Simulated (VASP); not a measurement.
OSZICAR of a VASP run on Mg$_{2}$Si (space group Fm-3m):

**OSZICAR**
```
       N       E                     dE             d eps       ncg     rms          rms(c)
DAV:   1     0.650682689649E+01    0.65068E+01   -0.26369E+03   320   0.678E+02
DAV:   2    -0.914749474612E+01   -0.15654E+02   -0.15150E+02   464   0.675E+01
DAV:   3    -0.946395513884E+01   -0.31646E+00   -0.31646E+00   384   0.107E+01
DAV:   4    -0.946563817924E+01   -0.16830E-02   -0.16830E-02   528   0.911E-01
DAV:   5    -0.946564130707E+01   -0.31278E-05   -0.31278E-05   400   0.261E-02    0.352E+00
DAV:   6    -0.897649946203E+01    0.48914E+00   -0.12254E+00   344   0.462E+00    0.198E+00
DAV:   7    -0.890785201227E+01    0.68647E-01   -0.39771E-01   408   0.283E+00    0.923E-01
DAV:   8    -0.890771916602E+01    0.13285E-03   -0.10725E-02   368   0.770E-01    0.232E-01
DAV:   9    -0.890771669480E+01    0.24712E-05   -0.12165E-04   480   0.832E-02    0.156E-01
DAV:  10    -0.890779682753E+01   -0.80133E-04   -0.16667E-04   344   0.774E-02    0.565E-02
DAV:  11    -0.890779280358E+01    0.40239E-05   -0.56315E-06   400   0.130E-02    0.323E-02
DAV:  12    -0.890779132178E+01    0.14818E-05   -0.12004E-05   336   0.163E-02    0.456E-03
DAV:  13    -0.890779140909E+01   -0.87317E-07   -0.45841E-07   264   0.418E-03
   1 F= -.89077914E+01 E0= -.89077914E+01  d E =-.890779E+01
       N       E                     dE             d eps       ncg     rms          rms(c)
DAV:   1    -0.890937183623E+01   -0.15805E-02   -0.17313E-02   408   0.733E-01    0.110E-01
DAV:   2    -0.890884525529E+01    0.52658E-03   -0.14552E-03   376   0.182E-01    0.566E-02
DAV:   3    -0.890874717361E+01    0.98082E-04   -0.45738E-04   400   0.955E-02    0.123E-02
DAV:   4    -0.890874004706E+01    0.71266E-05   -0.10364E-05   344   0.239E-02    0.835E-03
DAV:   5    -0.890873595331E+01    0.40937E-05   -0.75341E-07   264   0.772E-03    0.284E-03
DAV:   6    -0.890873604345E+01   -0.90136E-07   -0.35515E-08   192   0.155E-03
   2 F= -.89087360E+01 E0= -.89087360E+01  d E =-.944634E-03
```

### Question
Which electronic solver shows in the log?

### Answer
It is blocked Davidson (ALGO = Normal, or the opening steps of other solvers). The INCAR had ALGO = Normal.

### Question
Can the final energy be trusted as converged?

### Answer
Self-consistency was reached. It stopped with EDIFF = 1E-6, NELM = 100, NSW = 60 and EDIFFG = -0.01 after 2 ionic steps (PBE GGA, plane waves, VASP's PBE PAW potentials (set 64)).

The structure comes from a computed database's Mg2Si entry (Fm-3m); how it stands against other phases isn't given here. This run relaxes it. Symmetry was kept, so distortions that lower it aren't found.
